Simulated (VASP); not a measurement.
SnO (relaxed from the wurtzite structure, space group P6_3mc) is relaxed at rising pressure, each step from the one before. Symmetry holds the space group but not the bonding: at 0 GPa the cell has relaxed into layers, with three near O around each Sn and the fourth much farther away, and pressure pushes the layers together. Other phases were not tried. The k-mesh is set denser above 0 GPa, and a change of mesh or smearing can leave a small step in the series.

Here is the system:

```yaml
crystal:
  lattice:
    - [3.29198, 0.00000, 0.00000]
    - [-1.64599, 2.85094, 0.00000]
    - [0.00000, 0.00000, 8.29982]
  atoms:
    - { symbol: Sn, position: [0.33333, 0.66667, 0.00269] }
    - { symbol: Sn, position: [0.66667, 0.33333, 0.50269] }
    - { symbol: O, position: [0.33333, 0.66667, 0.37231] }
    - { symbol: O, position: [0.66667, 0.33333, 0.87231] }
```

Level of theory: PBEsol GGA, VASP's PBE PAW potentials (set 64) (plane waves; VASP 6.6.1). Settings: 620 eV cut-off, 8×8×3 Γ-centred mesh, Gaussian smearing of 0.050 eV at 0 GPa and first-order Methfessel–Paxton smearing of 0.1 eV at all higher pressures, potentials Sn_d O.

```
P (GPa)  V (Å³/atom)  H − H(0) (eV/atom)  space group   k-mesh
-------  -----------  ------------------  -----------  -------
0              19.47               0.000       P6_3mc    8×8×3
5                  ?                   ?       P6_3mc  11×11×5
10                 ?                   ?       P6_3mc  11×11×5
20             13.70               1.926       P6_3mc  12×12×5
30             12.97               2.759       P6_3mc  12×12×5
45             12.17               3.934       P6_3mc  12×12×5
```

### Question
Some entries are withheld; supply them.

### Answer

- 10, V (Å³/atom): 14.84
- 10, H − H(0) (eV/atom): 1.039
- 5, V (Å³/atom): 16.02
- 5, H − H(0) (eV/atom): 0.559

Pressures at which the relaxation failed are left out.

The structure was generated: SnO was put into the wurtzite type (P6_3mc), which need not be its known phase.
